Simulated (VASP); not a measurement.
OSZICAR of a VASP run on C (graphite):

**OSZICAR**
```
       N       E                     dE             d eps       ncg     rms          rms(c)
DAV:   1     0.439030235864E+02    0.43903E+02   -0.75765E+03  6144   0.112E+03
DAV:   2    -0.359711012627E+02   -0.79874E+02   -0.72763E+02  8460   0.223E+02
DAV:   3    -0.396956803166E+02   -0.37246E+01   -0.36879E+01  7824   0.487E+01
DAV:   4    -0.397445047290E+02   -0.48824E-01   -0.48766E-01  7592   0.647E+00
DAV:   5    -0.397455909874E+02   -0.10863E-02   -0.10859E-02  7644   0.927E-01    0.869E+00
DAV:   6    -0.387101575289E+02    0.10354E+01   -0.86817E-01  7028   0.694E+00    0.516E+00
DAV:   7    -0.382098955321E+02    0.50026E+00   -0.17576E+00  7184   0.916E+00    0.113E+00
DAV:   8    -0.382089024683E+02    0.99306E-03   -0.57612E-02  7264   0.165E+00    0.558E-01
DAV:   9    -0.382096249891E+02   -0.72252E-03   -0.93202E-03  7388   0.726E-01    0.101E-01
DAV:  10    -0.382093373960E+02    0.28759E-03   -0.71499E-04  7592   0.201E-01    0.453E-02
DAV:  11    -0.382093889503E+02   -0.51554E-04   -0.14742E-04  7608   0.102E-01    0.329E-02
DAV:  12    -0.382093874943E+02    0.14559E-05   -0.14131E-05  7640   0.287E-02    0.275E-03
DAV:  13    -0.382093876601E+02   -0.16572E-06   -0.46422E-07  5052   0.632E-03
   1 F= -.38209388E+02 E0= -.38208970E+02  d E =-.835974E-03
```

Problem. Which electronic solver shows in the log?

Solution. It is blocked Davidson (ALGO = Normal, or the opening steps of other solvers). The INCAR had ALGO = Normal.

Problem. Can the final energy be trusted as converged?

Solution. The run converged. It stopped with EDIFF = 1E-6, NELM = 100 (PBE GGA, plane waves, VASP's PBE PAW potentials (set 64)). The cell is charged, with a uniform compensating background.

The compound is C in a distorted graphite structure: one atom is moved off its ideal site and the cell is slightly strained, so forces of up to 3.8 eV/Å remain. The cell was not relaxed at this level. The run is one of a series of settings (ISMEAR = 0, NELECT = 15.5, SIGMA = 0.05 against the base run), some of them coarse on purpose.
